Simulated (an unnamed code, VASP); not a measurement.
# LaBr3 in two plane-wave programs

Wanted: the spread between two codes on one cell, functional and k mesh. The cell is generated by rule, not measured, and may not be a known phase. The cell is taken from a series of runs on this material, whose earlier steps may have relaxed, scaled, displaced or heated it; both programs get it as it stands.

Method: plane waves, with VASP 6.6.1 beside it; r2SCAN, in the unnamed code.

The structure was built from a prototype and need not be the compound's stable phase.

## (1) Starting point

The structure is cubic, space group Pm-3m (No. 221). The conventional cell has a = 5.871 Å, b = 5.871 Å, c = 5.871 Å, α = 90.00°, β = 90.00°, γ = 90.00°. La has 6 Br at 2.94 Å nearest. Br has 2 La at 2.94 Å nearest. Farther neighbours and most contacts between anions are not listed.

As a file:

```cif
data_structure
_symmetry_space_group_name_H-M 'P 1'
_symmetry_Int_Tables_number 1
_cell_length_a 5.8714
_cell_length_b 5.8714
_cell_length_c 5.8714
_cell_angle_alpha 90.000
_cell_angle_beta 90.000
_cell_angle_gamma 90.000
_cell_volume 202.41
loop_
_atom_site_label
_atom_site_type_symbol
_atom_site_fract_x
_atom_site_fract_y
_atom_site_fract_z
_atom_site_occupancy
La1 La 0.00000 0.00000 0.00000 1
Br2 Br 0.50000 0.00000 0.00000 1
Br3 Br 0.00000 0.50000 0.00000 1
Br4 Br 0.00000 0.00000 0.50000 1
```

## (2) VASP: zone-centre phonons, r2SCAN

Second derivatives magnify differences that forces hide, and they need a tight electronic threshold.

Lines of VASP's logs that name or quote its potential files are left out.

INCAR reads:

```
SYSTEM = LaBr3
PREC = Accurate
ENCUT = 550
EDIFF = 1E-08
NELM = 200
ISMEAR = 0
SIGMA = 0.01
LREAL = .FALSE.
ALGO = Normal
METAGGA = R2SCAN
LASPH = .TRUE.
NBANDS = 22
LORBIT = 11
LWAVE = .FALSE.
LCHARG = .FALSE.
ISIF = 2
IBRION = 6
NFREE = 2
POTIM = 0.015
NSW = 1
GGA_COMPAT = .FALSE.
EFERMI = MIDGAP
LMAXMIX = 6
LMIXTAU = .TRUE.
KPAR = 2
```

POSCAR reads:

```
LaBr3
1.0
    5.8714229559      0.0000000000      0.0000000000
    0.0000000000      5.8714229559      0.0000000000
    0.0000000000      0.0000000000      5.8714229559
La Br
1 3
Direct
    0.0000000000      0.0000000000      0.0000000000
    0.5000000000      0.0000000000      0.0000000000
    0.0000000000      0.5000000000      0.0000000000
    0.0000000000      0.0000000000      0.5000000000
```

KPOINTS reads:

```
Automatic mesh
0
Gamma
6 6 6
0 0 0
```

The projector-augmented-wave data sets are La and Br (PBE family, release 64).

Launch:

```
$ mpirun -np 2 vasp_std
```

Numbers of over 12 decimals in the logs are rounded to 6 here.

Output:

```text
[banner, memory and clock lines left out]
running    2 mpi-ranks, on    1 nodes
 distrk:  each k-point on    1 cores,    2 groups
 distr:  one band on    1 cores,    1 groups

 POSCAR found type information on POSCAR LaBr
 POSCAR found :  2 types and       4 ions
|                                                                             |
|               ----> ADVICE to this user running VASP <----                  |
|                                                                             |
|     You enforced a specific xc type in the INCAR file but a different       |
|     [... a line on the potential file left out ...]
|     I HOPE YOU KNOW WHAT YOU ARE DOING!                                     |
|                                                                             |

 LDA part: xc-table for (None), standard interpolation
 POSCAR, INCAR and KPOINTS ok, starting setup
 FFT: planning ... GRIDC
 FFT: planning ... GRID_SOFT
 FFT: planning ... GRID
 WAVECAR not read
 entering main loop
       N       E                     dE             d eps       ncg     rms          rms(c)
DAV:   1     0.286617615355E+03    0.28662E+03   -0.11824E+04   880   0.148E+03
DAV:   2    -0.433806958515E+01   -0.29096E+03   -0.26054E+03  1292   0.279E+02
DAV:   3    -0.806962850270E+02   -0.76358E+02   -0.71417E+02  1306   0.165E+02
DAV:   4    -0.855802363424E+02   -0.48840E+01   -0.48595E+01  1342   0.408E+01
DAV:   5    -0.858246201313E+02   -0.24438E+00   -0.24411E+00  1326   0.861E+00    0.389E+00
DAV:   6    -0.816811769267E+02    0.41434E+01   -0.18633E+00  1394   0.936E+00    0.290E+00
DAV:   7    -0.761308465005E+02    0.55503E+01   -0.19279E+00  1246   0.120E+01    0.131E+00
DAV:   8    -0.773674250508E+02   -0.12366E+01   -0.63296E-01  1178   0.559E+00    0.518E-01
DAV:   9    -0.787775934490E+02   -0.14102E+01   -0.81024E-01  1274   0.662E+00    0.700E-01
DAV:  10    -0.782031822186E+02    0.57441E+00   -0.46206E-01   946   0.491E+00    0.420E-01
DAV:  11    -0.781901606106E+02    0.13022E-01   -0.16356E-01  1364   0.342E+00    0.173E-01
DAV:  12    -0.781793920048E+02    0.10769E-01   -0.20092E-02  1216   0.132E+00    0.125E-01
DAV:  13    -0.781951539597E+02   -0.15762E-01   -0.76002E-03  1452   0.785E-01    0.967E-02
DAV:  14    -0.781493320900E+02    0.45822E-01   -0.14037E-02   998   0.129E+00    0.623E-02
[...]
DAV:  18    -0.782036990072E+02   -0.51268E-03   -0.68366E-04  1042   0.267E-01    0.683E-03
DAV:  19    -0.782039264671E+02   -0.22746E-03   -0.11361E-04  1078   0.101E-01    0.284E-03
DAV:  20    -0.782039109329E+02    0.15534E-04   -0.11551E-05  1404   0.291E-02    0.281E-03
DAV:  21    -0.782039254956E+02   -0.14563E-04   -0.35258E-06  1168   0.186E-02    0.171E-03
DAV:  22    -0.782039304522E+02   -0.49567E-05   -0.46054E-06  1084   0.207E-02    0.104E-03
DAV:  23    -0.782039308495E+02   -0.39725E-06   -0.60582E-07  1412   0.844E-03    0.637E-04
DAV:  24    -0.782039309017E+02   -0.52200E-07   -0.50576E-08  1204   0.228E-03    0.536E-04
DAV:  25    -0.782039309079E+02   -0.62259E-08   -0.95937E-09   794   0.104E-03
   1 F= -.78203931E+02 E0= -.78203931E+02  d E =0.000000E+00
[...]
2 F= -.78203492E+02 E0= -.78203492E+02  d E =0.000000E+00
[...]
3 F= -.78203492E+02 E0= -.78203492E+02  d E =0.000000E+00
[...]
4 F= -.78203411E+02 E0= -.78203411E+02  d E =0.000000E+00
[...]
5 F= -.78203411E+02 E0= -.78203411E+02  d E =0.000000E+00
[...]
6 F= -.78203894E+02 E0= -.78203894E+02  d E =0.000000E+00
 Finite differences progress:
  Degree of freedom:   3/  3
  Displacement:        1/  2
  Total:               5/  6
 bond charge predicted
       N       E                     dE             d eps       ncg     rms          rms(c)
DAV:   1    -0.781978598325E+02    0.60340E-02   -0.92533E-01  2816   0.382E+00    0.211E-01
DAV:   2    -0.781969843949E+02    0.87544E-03   -0.41768E-02  3772   0.169E+00    0.746E-02
DAV:   3    -0.782034119697E+02   -0.64276E-02   -0.61789E-03  2964   0.618E-01    0.833E-02
DAV:   4    -0.782015798503E+02    0.18321E-02   -0.16199E-03  3036   0.321E-01    0.365E-02
DAV:   5    -0.782034332747E+02   -0.18534E-02   -0.31694E-03  2816   0.393E-01    0.141E-02
DAV:   6    -0.782038733348E+02   -0.44006E-03   -0.36755E-04  3608   0.162E-01    0.836E-03
DAV:   7    -0.782038852243E+02   -0.11890E-04   -0.36052E-05  3384   0.490E-02    0.454E-03
DAV:   8    -0.782038803477E+02    0.48767E-05   -0.19347E-05  3416   0.403E-02    0.240E-03
DAV:   9    -0.782038924696E+02   -0.12122E-04   -0.51971E-06  3486   0.210E-02    0.147E-03
DAV:  10    -0.782038925651E+02   -0.95521E-07   -0.72019E-07  4138   0.650E-03    0.537E-04
DAV:  11    -0.782038937574E+02   -0.11923E-05   -0.69485E-07  3420   0.687E-03    0.377E-04
DAV:  12    -0.782038937247E+02    0.32701E-07   -0.96194E-08  4574   0.262E-03    0.349E-04
DAV:  13    -0.782038937986E+02   -0.73834E-07   -0.42665E-08  3514   0.192E-03    0.142E-04
DAV:  14    -0.782038938033E+02   -0.47630E-08   -0.10672E-08  2504   0.998E-04
   7 F= -.78203894E+02 E0= -.78203894E+02  d E =0.000000E+00
 Finite differences progress:
  Degree of freedom:   3/  3
  Displacement:        2/  2
  Total:               6/  6
```

Hardware: 2 MPI ranks of AMD EPYC 9R45 (Zen 5), shared host.

Parts of OUTCAR (step 2):

```text
ion  position               nearest neighbor table
   1  0.000  0.000  0.000-   2 2.94   3 2.94   4 2.94   4 2.94   3 2.94   2 2.94
   2  0.500  0.000  0.000-   1 2.94   1 2.94
   3  0.000  0.500  0.000-   1 2.94   1 2.94
   4  0.000  0.000  0.500-   1 2.94   1 2.94

  LATTYP: Found a simple cubic cell.
 ALAT       =     5.8714229559

 Subroutine GETGRP returns: Found 48 space group operations
 (whereof 48 operations were pure point group operations)

The static configuration has the point symmetry O_h .

 Found     20 irreducible k-points:

   k-points           NKPTS =     20   k-points in BZ     NKDIM =     20   number of bands    NBANDS=     22

   dimension x,y,z NGX =    48 NGY =   48 NGZ =   48
   dimension x,y,z NGXF=    96 NGYF=   96 NGZF=   96

   ENCUT  =  550.0 eV  40.42 Ry    6.36 a.u.  11.23 11.23 11.23*2*pi/ulx,y,z

   NELECT =      32.0000    total number of electrons

 k-points in reciprocal lattice and weights: Automatic mesh
   0.00000000  0.00000000  0.00000000       0.005
   0.16666667  0.00000000  0.00000000       0.028
   0.33333333  0.00000000  0.00000000       0.028
   0.50000000  0.00000000  0.00000000       0.014
   0.16666667  0.16666667  0.00000000       0.056
   0.33333333  0.16666667  0.00000000       0.111
   0.50000000  0.16666667  0.00000000       0.056
   0.33333333  0.33333333  0.00000000       0.056
   0.50000000  0.33333333  0.00000000       0.056
[...]
0.50000000  0.50000000  0.33333333       0.028
   0.50000000  0.50000000  0.50000000       0.005

 average (electrostatic) potential at core
       1-110.5172       2 -70.2517       3 -70.2516       4 -70.2517

 E-fermi :  -0.0641

 k-point     1 :       0.0000    0.0000    0.0000
  band No.  band energies     occupation
    ...
     12      -2.6238      2.00000
     13      -2.6238      2.00000
     14      -2.6069      2.00000
     15      -2.6069      2.00000
     16      -2.6068      2.00000
     17       1.9537      0.00000
     18       1.9537      0.00000
     19       1.9538      0.00000
     20       2.0218      0.00000
     21       2.1554      0.00000
    ...

 k-point     2 :       0.1667    0.0000    0.0000
  band No.  band energies     occupation
    ...
     12      -2.6957      2.00000
     13      -2.6955      2.00000
     14      -2.6233      2.00000
     15      -2.6150      2.00000
     16      -2.6150      2.00000
     17       1.9615      0.00000
     18       1.9945      0.00000
     19       1.9945      0.00000
     20       2.0208      0.00000
     21       2.1550      0.00000
    ...

 k-point     3 :       0.3333    0.0000    0.0000
  band No.  band energies     occupation
    ...
     12      -2.8609      2.00000
     13      -2.8607      2.00000
     14      -2.6562      2.00000
     15      -2.6133      2.00000
     16      -2.6133      2.00000
     17       1.9784      0.00000
     18       2.0144      0.00000
     19       2.0144      0.00000
     20       2.0177      0.00000
     21       2.1280      0.00000
    ...

  Total       -0.0981567     -0.0971246     -0.0972881      0.0000000      0.0000000      0.0000000
  in kB       -0.7769629     -0.7687936     -0.7700876      0.0000000      0.0000000      0.0000000
  external PRESSURE =      -0.7719480 kB  Pullay stress =       0.0000000 kB

  energy-cutoff  :      550.00
  volume of cell :      202.41
      direct lattice vectors                 reciprocal lattice vectors
     5.871422956  0.000000000  0.000000000     0.170316465  0.000000000  0.000000000
     0.000000000  5.871422956  0.000000000     0.000000000  0.170316465  0.000000000
     0.000000000  0.000000000  5.871422956     0.000000000  0.000000000  0.170316465

 POSITION                                       TOTAL-FORCE (eV/Angst)
 -----------------------------------------------------------------------------------
      0.00000      0.00000      0.00000         0.000000      0.001648      0.000000
      2.93571     -0.01500      0.00000         0.000000      0.004799      0.000000
      0.00000      2.93571      0.00000         0.000000     -0.007169      0.000000
      0.00000      0.00000      2.93571         0.000000      0.000722      0.000000
 -----------------------------------------------------------------------------------
    total drift:                                0.000000      0.000627     -0.000001

  FREE ENERGIE OF THE ION-ELECTRON SYSTEM (eV)
  ---------------------------------------------------
  free  energy   TOTEN  =       -78.2038938033 eV

  energy  without entropy=      -78.2038938033  energy(sigma->0) =      -78.20389380

 Eigenvectors and eigenvalues of the dynamical matrix
 ----------------------------------------------------

   1 f  =    4.429360 THz    27.830488 2PiTHz  147.747535 cm-1    18.318351 meV
             X         Y         Z           dx          dy          dz
      0.000000  0.000000  0.000000     0.529255   -0.004585    0.000000
      2.935711  0.000000  0.000000    -0.841950   -0.000641   -0.000000
      0.000000  2.935711  0.000000     0.073943    0.007294    0.000000
      0.000000  0.000000  2.935711     0.073943   -0.000641    0.000000

   2 f  =    4.429360 THz    27.830488 2PiTHz  147.747535 cm-1    18.318351 meV
             X         Y         Z           dx          dy          dz
      0.000000  0.000000  0.000000     0.000000    0.000000   -0.529275
      2.935711  0.000000  0.000000    -0.000000    0.000000   -0.073946
      0.000000  2.935711  0.000000     0.000000   -0.000000   -0.073946
      0.000000  0.000000  2.935711     0.000000    0.000000    0.841981

   3 f  =    4.429360 THz    27.830488 2PiTHz  147.747535 cm-1    18.318351 meV
             X         Y         Z           dx          dy          dz
      0.000000  0.000000  0.000000     0.004585    0.529255    0.000000
      2.935711  0.000000  0.000000    -0.007294    0.073943    0.000000
      0.000000  2.935711  0.000000     0.000641   -0.841950    0.000000
      0.000000  0.000000  2.935711     0.000641    0.073943   -0.000000

   4 f  =    1.325214 THz     8.326564 2PiTHz   44.204377 cm-1     5.480642 meV
             X         Y         Z           dx          dy          dz
      0.000000  0.000000  0.000000    -0.028603   -0.129599   -0.609791
      2.935711  0.000000  0.000000    -0.013880    0.105772    0.497680
      0.000000  2.935711  0.000000     0.023344   -0.062888    0.497680
      0.000000  0.000000  2.935711     0.023344    0.105772   -0.295902

   5 f  =    1.325214 THz     8.326564 2PiTHz   44.204377 cm-1     5.480642 meV
             X         Y         Z           dx          dy          dz
      0.000000  0.000000  0.000000     0.087903    0.603495   -0.132384
      2.935711  0.000000  0.000000     0.042655   -0.492541    0.108045
      0.000000  2.935711  0.000000    -0.071742    0.292847    0.108045
      0.000000  0.000000  2.935711    -0.071742   -0.492541   -0.064240

   6 f  =    1.325214 THz     8.326564 2PiTHz   44.204377 cm-1     5.480642 meV
             X         Y         Z           dx          dy          dz
      0.000000  0.000000  0.000000    -0.617182    0.091960    0.009405
      2.935711  0.000000  0.000000    -0.299489   -0.075053   -0.007676
      0.000000  2.935711  0.000000     0.503712    0.044624   -0.007676
      0.000000  0.000000  2.935711     0.503712   -0.075053    0.004564

   7 f  =    0.901309 THz     5.663089 2PiTHz   30.064418 cm-1     3.727511 meV
             X         Y         Z           dx          dy          dz
      0.000000  0.000000  0.000000     0.000000   -0.000000    0.000000
      2.935711  0.000000  0.000000     0.000000    0.590363    0.049168
      0.000000  2.935711  0.000000    -0.386075   -0.000000   -0.049168
      0.000000  0.000000  2.935711     0.386075   -0.590363    0.000000

   8 f  =    0.901309 THz     5.663089 2PiTHz   30.064418 cm-1     3.727511 meV
             X         Y         Z           dx          dy          dz
      0.000000  0.000000  0.000000     0.000000   -0.000000   -0.000000
      2.935711  0.000000  0.000000     0.000000   -0.204816    0.635703
      0.000000  2.935711  0.000000    -0.232234    0.000000   -0.635703
      0.000000  0.000000  2.935711     0.232234    0.204816   -0.000000

   9 f  =    0.901309 THz     5.663089 2PiTHz   30.064418 cm-1     3.727511 meV
             X         Y         Z           dx          dy          dz
      0.000000  0.000000  0.000000     0.000000   -0.000000   -0.000000
      2.935711  0.000000  0.000000     0.000000    0.330941    0.305720
      0.000000  2.935711  0.000000     0.544989   -0.000000   -0.305720
      0.000000  0.000000  2.935711    -0.544989   -0.330941   -0.000000

  10 f/i=    0.065648 THz     0.412478 2PiTHz    2.189781 cm-1     0.271498 meV
             X         Y         Z           dx          dy          dz
      0.000000  0.000000  0.000000    -0.007478    0.054582   -0.572166
      2.935711  0.000000  0.000000    -0.005809    0.046043   -0.482654
      0.000000  2.935711  0.000000    -0.006308    0.042398   -0.482654
      0.000000  0.000000  2.935711    -0.006308    0.046043   -0.444444

  11 f/i=    0.065648 THz     0.412478 2PiTHz    2.189781 cm-1     0.271498 meV
             X         Y         Z           dx          dy          dz
      0.000000  0.000000  0.000000     0.541085    0.193665    0.011403
      2.935711  0.000000  0.000000     0.420301    0.163367    0.009619
      0.000000  2.935711  0.000000     0.456435    0.150434    0.009619
      0.000000  0.000000  2.935711     0.456435    0.163367    0.008858

  12 f/i=    0.065648 THz     0.412478 2PiTHz    2.189781 cm-1     0.271498 meV
             X         Y         Z           dx          dy          dz
      0.000000  0.000000  0.000000    -0.193856    0.538446    0.053899
      2.935711  0.000000  0.000000    -0.150583    0.454209    0.045467
      0.000000  2.935711  0.000000    -0.163528    0.418251    0.045467
      0.000000  0.000000  2.935711    -0.163528    0.454209    0.041868

 ELASTIC MODULI CONTR FROM IONIC RELAXATION (kBar)
 Direction    XX          YY          ZZ          XY          YZ          ZX
 --------------------------------------------------------------------------------
 XX           0.0000      0.0000      0.0000      0.0000      0.0000      0.0000
 YY           0.0000      0.0000      0.0000      0.0000      0.0000      0.0000
 ZZ           0.0000      0.0000      0.0000      0.0000      0.0000      0.0000
 XY           0.0000      0.0000      0.0000      0.0000      0.0000      0.0000
 YZ           0.0000      0.0000      0.0000      0.0000      0.0000      0.0000
 ZX           0.0000      0.0000      0.0000      0.0000      0.0000      0.0000
 --------------------------------------------------------------------------------

 total charge
# of ion       s       p       d       f       tot
--------------------------------------------------
    1        1.985   5.707   0.486   0.167   8.345
    2        1.599   3.336   0.004   0.000   4.940
    3        1.599   3.336   0.004   0.000   4.940
    4        1.599   3.336   0.004   0.000   4.940
--------------------------------------------------
tot          6.783  15.715   0.498   0.167  23.163

[... 3 further parts left out ...]
```

CONTCAR:

```
LaBr3
   1.00000000000000
     5.8714229559000000    0.0000000000000000    0.0000000000000000
     0.0000000000000000    5.8714229559000000    0.0000000000000000
     0.0000000000000000    0.0000000000000000    5.8714229559000000
  La              Br
     1     3
Direct
     0.0000000000000000    0.0000000000000000    0.0000000000000000
     0.5000000000000000   -0.0025547469689485    0.0000000000000000
     0.0000000000000000    0.5000000000000000    0.0000000000000000
     0.0000000000000000    0.0000000000000000    0.5000000000000000
```

The last energy, forces, stress and levels in OUTCAR belong to the last displaced cell, not to the cell of POSCAR.

Levels, forces or a CONTCAR printed for this step are those of its last displaced cell, not of the structure at rest.

(Continued in part 2 of 2.)

[Lines on the potential files, build, host, timing and source positions are cut from VASP's logs without a mark.]

[Logs are printed without paths, hosts, clocks, repeated set-up lines and the standing remarks that a program may print on its own settings, such as how far it seeks lower states.]

[Hosts, paths, dates, database ids (printed as entryN), source tags and the programs' standing remarks are cut or masked in the printed files.]

[VASP runs that did not converge can be left out without a line of their own.]
